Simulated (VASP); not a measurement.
# Dynamics of BaAg2As2 at finite temperature

Aim: follow BaAg2As2 in time and read averages from the run. The start is a cell from a database of measured crystal structures.

Calculated with VASP 6.6.1; LDA; plane waves and PAW (Ba_sv, Ag, As).

## 1. The starting structure

It takes space group I4/mmm (No. 139, tetragonal). The conventional cell has a = 4.603 Å, b = 4.603 Å, c = 10.867 Å, α = 90.00°, β = 90.00°, γ = 90.00°. Nearest to Ba lie 10 As at 3.49 to 4.18 Å and 8 Ag at 3.56 Å. Nearest to Ag lie 4 As at 2.72 Å and 4 Ag at 3.25 Å and 4 Ba at 3.56 Å. Nearest to As lie 1 As at 2.52 Å and 4 Ag at 2.72 Å and 5 Ba at 3.49 to 4.18 Å. Farther neighbours are not listed.

Structure file:

```
Ba Ag As
1.0
    -2.30125    2.30125    5.43360
     2.30125   -2.30125    5.43360
     2.30125    2.30125   -5.43360
Ba Ag As
1 2 2
Cartesian
  0.0000 0.0000 0.0000
  2.3013 0.0000 2.7168
  0.0000 2.3013 2.7168
  0.0000 0.0000 6.6920
  0.0000 0.0000 4.1752
```

## 2. Relax the host

First cell and atoms are relaxed at a raised cutoff, so that later runs start from this functional's own cell.

INCAR

```
SYSTEM = BaAg2As2
PREC = Accurate
ENCUT = 350
EDIFF = 1E-06
NELM = 120
ISMEAR = 1
SIGMA = 0.15
LREAL = .FALSE.
ALGO = Normal
GGA = CA
NBANDS = 27
LASPH = .TRUE.
LORBIT = 11
LWAVE = .FALSE.
LCHARG = .FALSE.
KPAR = 4
IBRION = 2
NSW = 40
ISIF = 3
EDIFFG = -0.02
POTIM = 0.4
```

POSCAR

```
BaAg2As2
1.0
   -2.3012500000      2.3012500000      5.4336000000
    2.3012500000     -2.3012500000      5.4336000000
    2.3012500000      2.3012500000     -5.4336000000
Ba Ag As
1 2 2
Direct
    0.0000000000      0.0000000000      0.0000000000
    0.2500000000      0.7500000000      0.5000000000
    0.7500000000      0.2500000000      0.5000000000
    0.6158000000      0.6158000000      0.0000000000
    0.3842000000      0.3842000000      0.0000000000
```

KPOINTS

```
Automatic mesh
0
Gamma
7 7 7
0 0 0
```

Potentials, in the order of the species: Ba_sv, Ag and As (LDA family, release 64).

Launch:

```bash
mpirun -np 4 vasp_std
```

Log:

```text
[banner, memory and clock lines left out]
running    4 mpi-ranks, on    1 nodes
 distrk:  each k-point on    1 cores,    4 groups
 distr:  one band on    1 cores,    1 groups

 POSCAR found type information on POSCAR BaAgAs
 POSCAR found :  3 types and       5 ions
 LDA part: xc-table for (Slater(with rela. corr.)+CA(PZ))
 , standard interpolation
 POSCAR, INCAR and KPOINTS ok, starting setup
 FFT: planning ... GRIDC
 FFT: planning ... GRID_SOFT
 FFT: planning ... GRID
 WAVECAR not read
 entering main loop
       N       E                     dE             d eps       ncg     rms          rms(c)
DAV:   1     0.193115959850E+03    0.19312E+03   -0.15722E+04  2160   0.103E+03
DAV:   2    -0.138366844358E+02   -0.20695E+03   -0.20141E+03  2504   0.236E+02
DAV:   3    -0.242092649111E+02   -0.10373E+02   -0.10287E+02  2803   0.510E+01
DAV:   4    -0.244029681441E+02   -0.19370E+00   -0.19331E+00  2954   0.652E+00
DAV:   5    -0.244060030625E+02   -0.30349E-02   -0.30340E-02  2804   0.700E-01    0.930E+00
DAV:   6    -0.231115729566E+02    0.12944E+01   -0.87306E+00  2441   0.253E+01    0.774E+00
DAV:   7    -0.230758397324E+02    0.35733E-01   -0.90727E-01  2337   0.651E+00    0.399E+00
DAV:   8    -0.230482208651E+02    0.27619E-01   -0.11192E-01  2473   0.255E+00    0.682E-01
DAV:   9    -0.230427553245E+02    0.54655E-02   -0.25318E-02  2458   0.140E+00    0.121E-01
DAV:  10    -0.230427557548E+02   -0.43028E-06   -0.28953E-03  2531   0.270E-01    0.735E-02
DAV:  11    -0.230427567624E+02   -0.10076E-05   -0.41340E-04  2395   0.156E-01    0.230E-02
DAV:  12    -0.230427452519E+02    0.11511E-04   -0.57567E-05  2505   0.725E-02    0.496E-03
DAV:  13    -0.230427460927E+02   -0.84083E-06   -0.10316E-05  2558   0.148E-02    0.412E-03
DAV:  14    -0.230427455985E+02    0.49419E-06   -0.26877E-06  1729   0.127E-02
   1 F= -.23042746E+02 E0= -.23041771E+02  d E =-.230427E+02
 curvature:   0.00 expect dE= 0.000E+00 dE for cont linesearch  0.000E+00
 trial: gam= 0.00000 g(F)=  0.195E-01 g(S)=  0.158E+00 ort = 0.000E+00 (trialstep = 0.100E+01)
 search vector abs. value=  0.178E+00
 bond charge predicted
       N       E                     dE             d eps       ncg     rms          rms(c)
DAV:   1    -0.246560977996E+02   -0.16134E+01   -0.27999E+01  2166   0.420E+01    0.808E+00
DAV:   2    -0.232600885699E+02    0.13960E+01   -0.72977E+00  2306   0.245E+01    0.315E+00
DAV:   3    -0.231650398404E+02    0.95049E-01   -0.32503E-01  2476   0.458E+00    0.146E+00
DAV:   4    -0.231349816702E+02    0.30058E-01   -0.19200E-01  2870   0.228E+00    0.354E-01
DAV:   5    -0.231329223492E+02    0.20593E-02   -0.18778E-02  2421   0.109E+00    0.326E-01
DAV:   6    -0.231332764883E+02   -0.35414E-03   -0.27501E-03  2703   0.240E-01    0.814E-02
DAV:   7    -0.231332754084E+02    0.10799E-05   -0.66608E-04  2475   0.226E-01    0.429E-02
DAV:   8    -0.231332674749E+02    0.79335E-05   -0.10169E-04  2355   0.795E-02    0.115E-02
DAV:   9    -0.231332664302E+02    0.10447E-05   -0.67929E-06  2594   0.130E-02    0.532E-03
DAV:  10    -0.231332660546E+02    0.37556E-06   -0.94180E-07  1492   0.697E-03
   2 F= -.23133266E+02 E0= -.23132299E+02  d E =-.905205E-01
 trial-energy change:   -0.090520  1 .order   -0.086254   -0.177779    0.005272
 step:   0.9747(harm=  0.9712)  dis= 0.01892  next Energy=   -23.133333 (dE=-0.906E-01)
 bond charge predicted
       N       E                     dE             d eps       ncg     rms          rms(c)
DAV:   1    -0.231342769257E+02   -0.10105E-02   -0.18149E-02  2178   0.109E+00    0.208E-01
DAV:   2    -0.231333967672E+02    0.88016E-03   -0.37258E-03  2314   0.572E-01    0.839E-02
DAV:   3    -0.231333480802E+02    0.48687E-04   -0.15063E-04  2377   0.726E-02    0.500E-02
DAV:   4    -0.231333289264E+02    0.19154E-04   -0.11691E-04  2846   0.564E-02    0.843E-03
DAV:   5    -0.231333273516E+02    0.15748E-05   -0.11990E-05  2380   0.276E-02    0.878E-03
DAV:   6    -0.231333274529E+02   -0.10138E-06   -0.18625E-06  1633   0.661E-03
   3 F= -.23133327E+02 E0= -.23132361E+02  d E =-.905819E-01
 curvature:  -0.48 expect dE=-0.563E-02 dE for cont linesearch -0.319E-06
 trial: gam= 0.06805 g(F)=  0.275E-02 g(S)=  0.900E-02 ort =-0.344E-03 (trialstep = 0.995E+00)
 search vector abs. value=  0.125E-01
 bond charge predicted
       N       E                     dE             d eps       ncg     rms          rms(c)
DAV:   1    -0.231557940605E+02   -0.22467E-01   -0.87689E-01  2255   0.569E+00    0.746E-01
DAV:   2    -0.231457751447E+02    0.10019E-01   -0.33764E-02  2574   0.153E+00    0.333E-01
DAV:   3    -0.231429996468E+02    0.27755E-02   -0.29128E-03  2490   0.362E-01    0.155E-01
DAV:   4    -0.231422110023E+02    0.78864E-03   -0.15634E-03  2728   0.252E-01    0.515E-02
DAV:   5    -0.231422145071E+02   -0.35047E-05   -0.10739E-04  2615   0.830E-02    0.268E-02
DAV:   6    -0.231422135012E+02    0.10059E-05   -0.15225E-05  2486   0.321E-02    0.634E-03
DAV:   7    -0.231422134213E+02    0.79902E-07   -0.10702E-06  1308   0.510E-03
   4 F= -.23142213E+02 E0= -.23140865E+02  d E =-.888597E-02
 trial-energy change:   -0.008886  1 .order   -0.008998   -0.011670   -0.006325
 step:   2.8254(harm=  2.1724)  dis= 0.02432  next Energy=   -23.147335 (dE=-0.140E-01)
 bond charge predicted
       N       E                     dE             d eps       ncg     rms          rms(c)
DAV:   1    -0.231928935562E+02   -0.50680E-01   -0.29196E+00  2240   0.104E+01    0.137E+00
DAV:   2    -0.231590709761E+02    0.33823E-01   -0.11323E-01  2571   0.276E+00    0.606E-01
DAV:   3    -0.231499034230E+02    0.91676E-02   -0.96987E-03  2463   0.658E-01    0.284E-01
DAV:   4    -0.231472668794E+02    0.26365E-02   -0.51854E-03  2626   0.460E-01    0.950E-02
DAV:   5    -0.231472791651E+02   -0.12286E-04   -0.36417E-04  2645   0.152E-01    0.476E-02
DAV:   6    -0.231472751420E+02    0.40231E-05   -0.52378E-05  2490   0.607E-02    0.122E-02
DAV:   7    -0.231472748678E+02    0.27424E-06   -0.48421E-06  2490   0.984E-03
   5 F= -.23147275E+02 E0= -.23145407E+02  d E =-.139474E-01
 curvature:  -0.80 expect dE=-0.143E-02 dE for cont linesearch -0.621E-05
 trial: gam= 0.17677 g(F)=  0.126E-02 g(S)=  0.519E-03 ort =-0.311E-03 (trialstep = 0.136E+01)
 search vector abs. value=  0.206E-02
 bond charge predicted
       N       E                     dE             d eps       ncg     rms          rms(c)
DAV:   1    -0.231527978328E+02   -0.55227E-02   -0.23351E-01  2189   0.289E+00    0.307E-01
DAV:   2    -0.231504242220E+02    0.23736E-02   -0.31600E-03  2602   0.359E-01    0.172E-01
DAV:   3    -0.231493433164E+02    0.10809E-02   -0.17490E-03  2556   0.280E-01    0.420E-02
DAV:   4    -0.231493433992E+02   -0.82831E-07   -0.92559E-05  2527   0.635E-02    0.276E-02
DAV:   5    -0.231493431558E+02    0.24345E-06   -0.53943E-06  2637   0.141E-02
   6 F= -.23149343E+02 E0= -.23147432E+02  d E =-.206829E-02
 trial-energy change:   -0.002068  1 .order   -0.002036   -0.002343   -0.001728
 step:   3.4736(harm=  5.1900)  dis= 0.01183  next Energy=   -23.150807 (dE=-0.353E-02)
 bond charge predicted
       N       E                     dE             d eps       ncg     rms          rms(c)
DAV:   1    -0.231595893452E+02   -0.10246E-01   -0.56118E-01  2192   0.448E+00    0.477E-01
DAV:   2    -0.231538789799E+02    0.57104E-02   -0.76376E-03  2607   0.559E-01    0.266E-01
DAV:   3    -0.231512845435E+02    0.25944E-02   -0.41617E-03  2550   0.431E-01    0.651E-02
DAV:   4    -0.231512836005E+02    0.94302E-06   -0.22016E-04  2536   0.968E-02    0.430E-02
DAV:   5    -0.231512831282E+02    0.47227E-06   -0.12965E-05  2747   0.215E-02    0.125E-02
DAV:   6    -0.231512830732E+02    0.55038E-07   -0.18925E-06  1633   0.109E-02
   7 F= -.23151283E+02 E0= -.23149348E+02  d E =-.400821E-02
 curvature:  -2.48 expect dE=-0.478E-03 dE for cont linesearch -0.367E-03
 ZBRENT: increasing intervall
 opt :   7.6987  next Energy=   -23.150582 (dE=-0.331E-02)
 bond charge predicted
       N       E                     dE             d eps       ncg     rms          rms(c)
DAV:   1    -0.231837083831E+02   -0.32425E-01   -0.22362E+00  2195   0.895E+00    0.960E-01
DAV:   2    -0.231608009423E+02    0.22907E-01   -0.30886E-02  2633   0.113E+00    0.532E-01
DAV:   3    -0.231504247238E+02    0.10376E-01   -0.16323E-02  2517   0.852E-01    0.129E-01
DAV:   4    -0.231504102744E+02    0.14449E-04   -0.86215E-04  2542   0.188E-01    0.869E-02
DAV:   5    -0.231504084707E+02    0.18036E-05   -0.48247E-05  2694   0.383E-02    0.194E-02
DAV:   6    -0.231504082807E+02    0.19003E-06   -0.75243E-06  2336   0.211E-02
   8 F= -.23150408E+02 E0= -.23148643E+02  d E =-.313341E-02
 curvature:   4.73 expect dE= 0.238E-02 dE for cont linesearch  0.224E-02
 ZBRENT: bracketing found
 ZBRENT: interpolating
 opt :   4.9900  next Energy=   -23.151702 (dE=-0.443E-02)
 bond charge predicted
       N       E                     dE             d eps       ncg     rms          rms(c)
DAV:   1    -0.231653146637E+02   -0.14906E-01   -0.91904E-01  2198   0.575E+00    0.619E-01
DAV:   2    -0.231559663418E+02    0.93483E-02   -0.12504E-02  2644   0.744E-01    0.341E-01
DAV:   3    -0.231517224111E+02    0.42439E-02   -0.64951E-03  2546   0.538E-01    0.828E-02
DAV:   4    -0.231517061498E+02    0.16261E-04   -0.35083E-04  2550   0.118E-01    0.562E-02
DAV:   5    -0.231517054465E+02    0.70329E-06   -0.19452E-05  2677   0.231E-02    0.110E-02
DAV:   6    -0.231517053798E+02    0.66776E-07   -0.31548E-06  2260   0.135E-02
   9 F= -.23151705E+02 E0= -.23149796E+02  d E =-.443051E-02
 curvature:  -0.89 expect dE=-0.899E-05 dE for cont linesearch -0.618E-07
 trial: gam=-0.01732 g(F)=  0.429E-05 g(S)=  0.585E-05 ort = 0.120E-04 (trialstep = 0.209E+01)
 search vector abs. value=  0.103E-04
 reached required accuracy - stopping structural energy minimisation
```

Run time: 2.1 min. Hardware: 4 MPI ranks of Intel Xeon Platinum 8488C (Sapphire Rapids), shared host; peak memory 1.1 GiB.

Lines that name or quote the potential files are left out of all logs, and their timing lines are given in words.

Parts of OUTCAR (step 2):

```text
ion  position               nearest neighbor table
   1  0.000  0.000  0.000-   4 3.49   4 3.49   4 3.49   5 3.49   4 3.49   5 3.49   5 3.49   5 3.49
                             2 3.56   3 3.56   3 3.56   2 3.56   3 3.56   2 3.56   2 3.56   3 3.56
   2  0.250  0.750  0.500-   5 2.72   4 2.72   5 2.72   4 2.72   3 3.25   3 3.25   3 3.25   3 3.25
                             1 3.56   1 3.56   1 3.56   1 3.56
   3  0.750  0.250  0.500-   5 2.72   4 2.72   5 2.72   4 2.72   2 3.25   2 3.25   2 3.25   2 3.25
                             1 3.56   1 3.56   1 3.56   1 3.56
   4  0.616  0.616  0.000-   5 2.52   3 2.72   2 2.72   2 2.72   3 2.72   1 3.49   1 3.49   1 3.49
                             1 3.49
   5  0.384  0.384  0.000-   4 2.52   2 2.72   3 2.72   3 2.72   2 2.72   1 3.49   1 3.49   1 3.49
                             1 3.49

  LATTYP: Found a body centered tetragonal cell.
 ALAT       =     4.6025000000
 C/A-ratio  =     2.3611515481

 Subroutine GETGRP returns: Found 16 space group operations
 (whereof 16 operations were pure point group operations)

The static configuration has the point symmetry D_4h.

 Found     40 irreducible k-points:

   k-points           NKPTS =     40   k-points in BZ     NKDIM =     40   number of bands    NBANDS=     27

   dimension x,y,z NGX =    40 NGY =   40 NGZ =   40
   dimension x,y,z NGXF=    80 NGYF=   80 NGZF=   80

   ENCUT  =  350.0 eV  25.72 Ry    5.07 a.u.   9.66  9.66  9.66*2*pi/ulx,y,z

   NELECT =      42.0000    total number of electrons

 k-points in reciprocal lattice and weights: Automatic mesh
   0.00000000  0.00000000  0.00000000       0.003
   0.14285714  0.00000000 -0.00000000       0.023
   0.28571429  0.00000000  0.00000000       0.023
   0.42857143  0.00000000  0.00000000       0.023
   0.14285714  0.14285714 -0.00000000       0.023
   0.28571429  0.14285714 -0.00000000       0.047
   0.42857143  0.14285714 -0.00000000       0.047
  -0.42857143  0.14285714 -0.00000000       0.047
  -0.28571429  0.14285714  0.00000000       0.047
[...]
-0.42857143  0.42857143  0.42857143       0.012
  -0.42857143 -0.42857143  0.42857143       0.006

 average (electrostatic) potential at core
       1 -32.9425       2 -73.8550       3 -73.8550       4 -52.1059       5 -52.1059

 E-fermi :   6.0315

 k-point     1 :       0.0000    0.0000    0.0000
  band No.  band energies     occupation
    ...
     18       3.8705      2.00000
     19       3.8705      2.00000
     20       5.5761      2.00015
     21       5.5761      2.00015
     22       6.0534      0.75571
     23       7.5276     -0.00000
     24       8.4256     -0.00000
     25       9.1403      0.00000
     26       9.6350      0.00000
     27       9.9828      0.00000

 k-point     2 :       0.1429    0.0000   -0.0000
  band No.  band energies     occupation
    ...
     17       1.9983      2.00000
     18       3.4578      2.00000
     19       4.1517      2.00000
     20       4.8235      2.00000
     21       5.3656      2.00000
     22       6.7146     -0.00000
     23       7.9441     -0.00000
     24       8.8074     -0.00000
     25       9.1091      0.00000
     26      10.0149      0.00000
    ...

 k-point     3 :       0.2857    0.0000    0.0000
  band No.  band energies     occupation
    ...
     17       2.0212      2.00000
     18       2.5886      2.00000
     19       4.3887      2.00000
     20       4.4007      2.00000
     21       5.4051      2.00000
     22       7.2819     -0.00000
     23       7.9139     -0.00000
     24       8.2566     -0.00000
     25       9.5888      0.00000
     26      10.0103      0.00000
    ...

  Total        0.0189304      0.0189304      0.0064176      0.0000000      0.0000000      0.0000000
  in kB        0.2769978      0.2769978      0.0939053      0.0000000      0.0000000      0.0000000
  external PRESSURE =       0.2159670 kB  Pullay stress =       0.0000000 kB

  energy-cutoff  :      350.00
  volume of cell :      109.50
      direct lattice vectors                 reciprocal lattice vectors
    -2.217977384  2.217977384  5.564433203     0.000000000  0.225430612  0.089856412
     2.217977384 -2.217977384  5.564433203     0.225430612  0.000000000  0.089856412
     2.217977384  2.217977384 -5.564433203     0.225430612  0.225430612  0.000000000

 POSITION                                       TOTAL-FORCE (eV/Angst)
 -----------------------------------------------------------------------------------
      0.00000      0.00000      0.00000        -0.000000     -0.000000      0.000000
      2.21798      0.00000      2.78222        -0.000000     -0.000000      0.000000
      0.00000      2.21798      2.78222        -0.000000     -0.000000     -0.000000
      0.00000      0.00000      6.88033         0.000000      0.000000     -0.007458
      0.00000      0.00000      4.24853        -0.000000     -0.000000      0.007458
 -----------------------------------------------------------------------------------
    total drift:                               -0.000000     -0.000000     -0.000000

  FREE ENERGIE OF THE ION-ELECTRON SYSTEM (eV)
  ---------------------------------------------------
  free  energy   TOTEN  =       -23.1517053798 eV

  energy  without entropy=      -23.1459770939  energy(sigma->0) =      -23.14979595

 reached required accuracy - stopping structural energy minimisation

 total charge
# of ion       s       p       d       tot
------------------------------------------
    1        2.007   5.589   0.384   7.979
    2        0.426   0.354   9.151   9.931
    3        0.426   0.354   9.151   9.931
    4        1.251   1.472   0.041   2.765
    5        1.251   1.472   0.041   2.765
--------------------------------------------------
tot          5.361   9.242  18.768  33.371

[... 3 further parts left out ...]
```

CONTCAR:

```
BaAg2As2
   1.00000000000000
    -2.2179773840493087    2.2179773840493087    5.5644332026106129
     2.2179773840493087   -2.2179773840493087    5.5644332026106129
     2.2179773840493087    2.2179773840493087   -5.5644332026106129
  Ba              Ag              As
     1     2     2
Direct
     0.0000000000000000    0.0000000000000000    0.0000000000000000
     0.2500000000000000    0.7500000000000000    0.5000000000000000
     0.7500000000000000    0.2500000000000000    0.5000000000000000
     0.6182419227445568    0.6182419227445568    0.0000000000000000
     0.3817580772554431    0.3817580772554431    0.0000000000000000
```

Harder data sets than Ba_sv exist (the GW ones), and pressures, volumes and forces can shift noticeably with them. The run keeps the 16 symmetry operations of its start, so it cannot find a distortion of lower symmetry.

Relaxation path:

```tsv
step	energy less that of the first step (eV)	largest force (eV/Å)	pressure (GPa)	volume (Å³)
1	0.0000	0.5031	-3.47	115.10
2	-0.0905	0.1795	0.56	108.58
3	-0.0906	0.1888	0.45	108.74
4	-0.0995	0.0531	0.22	109.08
5	-0.1045	0.1277	-0.05	109.68
6	-0.1066	0.0946	-0.02	109.63
7	-0.1085	0.0438	-0.01	109.55
8	-0.1077	0.0550	0.04	109.38
9	-0.1090	0.0075	0.02	109.50
```

```tsv
conventional cell, symmetrised	before	after	change
a (Å)	4.603	4.436	-3.6 %
b (Å)	4.603	4.436	-3.6 %
c (Å)	10.867	11.129	+2.4 %
volume (Å³/atom)	23.02	21.90	-4.9 %
```

The atoms that moved most (Å, as changes of fractional coordinates times the final cell):

```tsv
atom	dx	dy	dz	length
As4	0.000	0.000	0.027	0.027
As5	0.000	0.000	-0.027	0.027
```

The relaxed structure:

```cif
data_structure
_symmetry_space_group_name_H-M 'P 1'
_symmetry_Int_Tables_number 1
_cell_length_a 6.3876
_cell_length_b 6.3876
_cell_length_c 6.3876
_cell_angle_alpha 139.364
_cell_angle_beta 139.364
_cell_angle_gamma 58.820
_cell_volume 109.50
loop_
_atom_site_label
_atom_site_type_symbol
_atom_site_fract_x
_atom_site_fract_y
_atom_site_fract_z
_atom_site_occupancy
Ba1 Ba 0.00000 0.00000 0.00000 1
Ag2 Ag 0.25000 0.75000 0.50000 1
Ag3 Ag 0.75000 0.25000 0.50000 1
As4 As 0.61824 0.61824 0.00000 1
As5 As 0.38176 0.38176 0.00000 1
```

This step gave:

```
electronic cycles                               : 67
electrons                                       : 42
free energy (TOTEN)                             : -23.15 eV
energy at zero smearing                         : -23.15 eV
Fermi energy                                    : 6.032 eV
labelled metallic, from the levels on this mesh : yes
```

The run ended after 9 ionic steps, 0.109 eV below its first step, once forces and stress met EDIFFG = -0.02.

(Part 1 of 3 ends here.)

[Lines on the potential files, build, host, timing and source positions are cut from VASP's logs without a mark.]

[Logs are printed without paths, hosts, clocks, repeated set-up lines and the standing remarks that a program may print on its own settings, such as how far it seeks lower states.]

[Hosts, paths, dates, database ids (printed as entryN), source tags and the programs' standing remarks are cut or masked in the printed files.]

[Runs that stopped without an error message from VASP are left out.]
